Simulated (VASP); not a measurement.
All values below come from optB86b-vdW, VASP's PBE PAW potentials (set 64) (plane waves; VASP).

The input files of a VASP run:

### INCAR
```
# general
SYSTEM  =Rb
PREC    =Accurate
ENCUT   =520
LREAL   =.FALSE.
LASPH   =.TRUE.

# electronic loop
EDIFF   =1E-7
NELM    =100
ALGO    =Normal
LMAXMIX =4

# smearing
ISMEAR  =1
SIGMA   =0.1

# functional
GGA     =MK
LUSE_VDW=.TRUE.
AGGAC   =0.0
PARAM1  =0.1234
PARAM2  =1.0

# ions
ISIF    =2

# output
LWAVE   =.FALSE.
LCHARG  =.FALSE.
```

**KPOINTS**
```
Automatic mesh
0
Gamma
9 9 9
0 0 0
```

**POSCAR**
```
Rb
4.750310
 -0.5773502857   0.5773502857   0.5773502857
  0.5773502857  -0.5773502857   0.5773502857
  0.5773502857   0.5773502857  -0.5773502857
Rb
1
Cartesian
  0.0000000000   0.0000000000   0.0000000000
```

POTCAR, in this order: Rb_sv (PBE.64 set). Program: vasp_std.

### Question
What will the output report for the number of irreducible k-points (NKPTS), largest plane-wave count, number of space-group operations, FFT grid (NGX, NGY, NGZ)?

### Answer

```yaml
number of irreducible k-points (NKPTS): 35
largest_plane_wave_count: 2247
number_of_space_group_operations: 48
FFT grid (NGX, NGY, NGZ): 36 × 36 × 36
```

The compound is Rb in the bcc structure. This cell is one point of a volume scan, at 0.97 of the reference volume.
